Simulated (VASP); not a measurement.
OSZICAR of a VASP run on C (graphite):

File OSZICAR:
```
       N       E                     dE             d eps       ncg     rms          rms(c)
DAV:   1     0.589822072111E+02    0.58982E+02   -0.83023E+03   576   0.122E+03
DAV:   2    -0.347101809674E+02   -0.93692E+02   -0.86382E+02   840   0.231E+02
DAV:   3    -0.392343827111E+02   -0.45242E+01   -0.44866E+01   688   0.532E+01
DAV:   4    -0.392996460276E+02   -0.65263E-01   -0.65193E-01   740   0.729E+00
DAV:   5    -0.393009971217E+02   -0.13511E-02   -0.13500E-02   732   0.106E+00    0.890E+00
DAV:   6    -0.374687991099E+02    0.18322E+01   -0.17922E+00   668   0.922E+00    0.521E+00
DAV:   7    -0.368621465428E+02    0.60665E+00   -0.20994E+00   656   0.100E+01    0.141E+00
DAV:   8    -0.368729951831E+02   -0.10849E-01   -0.70729E-02   648   0.183E+00    0.125E-01
DAV:   9    -0.368729155076E+02    0.79676E-04   -0.13909E-03   736   0.305E-01    0.718E-02
DAV:  10    -0.368732461041E+02   -0.33060E-03   -0.44500E-04   684   0.172E-01    0.323E-02
DAV:  11    -0.368732492691E+02   -0.31650E-05   -0.80240E-06   748   0.241E-02    0.396E-03
DAV:  12    -0.368732510061E+02   -0.17370E-05   -0.12044E-06   648   0.998E-03    0.385E-03
DAV:  13    -0.368732509666E+02    0.39521E-07   -0.22937E-07   508   0.458E-03
   1 F= -.36873251E+02 E0= -.36872556E+02  d E =-.368733E+02
       N       E                     dE             d eps       ncg     rms          rms(c)
DAV:   1    -0.368735659879E+02   -0.31498E-03   -0.81666E-03   652   0.810E-01    0.736E-02
DAV:   2    -0.368733993022E+02    0.16669E-03   -0.23676E-04   668   0.118E-01    0.395E-02
DAV:   3    -0.368733352373E+02    0.64065E-04   -0.19336E-04   684   0.955E-02    0.682E-03
DAV:   4    -0.368733353157E+02   -0.78449E-07   -0.35034E-06   624   0.150E-02
   2 F= -.36873335E+02 E0= -.36872640E+02  d E =-.843492E-04
       N       E                     dE             d eps       ncg     rms          rms(c)
DAV:   1    -0.368733576133E+02   -0.22376E-04   -0.47857E-04   672   0.195E-01    0.175E-02
DAV:   2    -0.368733482994E+02    0.93139E-05   -0.13797E-05   660   0.286E-02    0.935E-03
DAV:   3    -0.368733451180E+02    0.31813E-05   -0.10987E-05   688   0.228E-02    0.166E-03
DAV:   4    -0.368733451585E+02   -0.40428E-07   -0.18560E-07   396   0.359E-03
   3 F= -.36873345E+02 E0= -.36872650E+02  d E =-.941919E-04
       N       E                     dE             d eps       ncg     rms          rms(c)
DAV:   1    -0.368735686696E+02   -0.22355E-03   -0.43165E-03   612   0.540E-01    0.433E-02
DAV:   2    -0.368734830155E+02    0.85654E-04   -0.11096E-04   624   0.820E-02    0.235E-02
DAV:   3    -0.368734456883E+02    0.37327E-04   -0.11832E-04   688   0.744E-02    0.670E-03
DAV:   4    -0.368734458435E+02   -0.15520E-06   -0.23988E-06   576   0.127E-02
   4 F= -.36873446E+02 E0= -.36872751E+02  d E =-.100685E-03
       N       E                     dE             d eps       ncg     rms          rms(c)
DAV:   1    -0.368748197059E+02   -0.13740E-02   -0.38662E-02   592   0.162E+00    0.128E-01
DAV:   2    -0.368740650658E+02    0.75464E-03   -0.97848E-04   608   0.244E-01    0.697E-02
DAV:   3    -0.368737344321E+02    0.33063E-03   -0.10481E-03   676   0.221E-01    0.199E-02
DAV:   4    -0.368737358296E+02   -0.13975E-05   -0.21417E-05   636   0.376E-02    0.197E-02
DAV:   5    -0.368737367471E+02   -0.91751E-06   -0.11433E-06   488   0.108E-02
   5 F= -.36873737E+02 E0= -.36873042E+02  d E =-.391589E-03
       N       E                     dE             d eps       ncg     rms          rms(c)
DAV:   1    -0.368788359346E+02   -0.51001E-02   -0.15636E-01   592   0.324E+00    0.269E-01
DAV:   2    -0.368756392260E+02    0.31967E-02   -0.40989E-03   588   0.498E-01    0.146E-01
DAV:   3    -0.368742602245E+02    0.13790E-02   -0.44239E-03   668   0.455E-01    0.402E-02
DAV:   4    -0.368742655637E+02   -0.53392E-05   -0.90554E-05   636   0.767E-02    0.389E-02
DAV:   5    -0.368742649572E+02    0.60651E-06   -0.67821E-06   672   0.257E-02
   6 F= -.36874265E+02 E0= -.36873570E+02  d E =-.919799E-03
```

### Question
Which electronic solver shows in the log?

### Answer
It is blocked Davidson (ALGO = Normal, or the opening steps of other solvers). The INCAR had ALGO = Normal.

### Question
Can the final energy be trusted as converged?

### Answer
Only in part. The calculation finished and met its thresholds, but the energy falls by more at each of the last three ionic steps while the cell still expands along c. The forces between the layers are so weak that the force threshold is met before the layer spacing reaches its minimum. It stopped with EDIFF = 1E-6, NELM = 100, NSW = 60 and EDIFFG = -0.02 after 6 ionic steps (PBE GGA, plane waves, VASP's PBE PAW potentials (set 64)). Without a dispersion term in the relaxation, distances and binding between the weakly bound layers, chains or molecules are unreliable, and so is what depends on them.

The compound is C in the graphite structure. This run relaxes it. Symmetry was kept, so distortions that lower it aren't found. The k-mesh is coarse (spacing up to 0.33 per Å, 2π included), so the numbers may not be converged in it. The start is the result of an earlier pass.
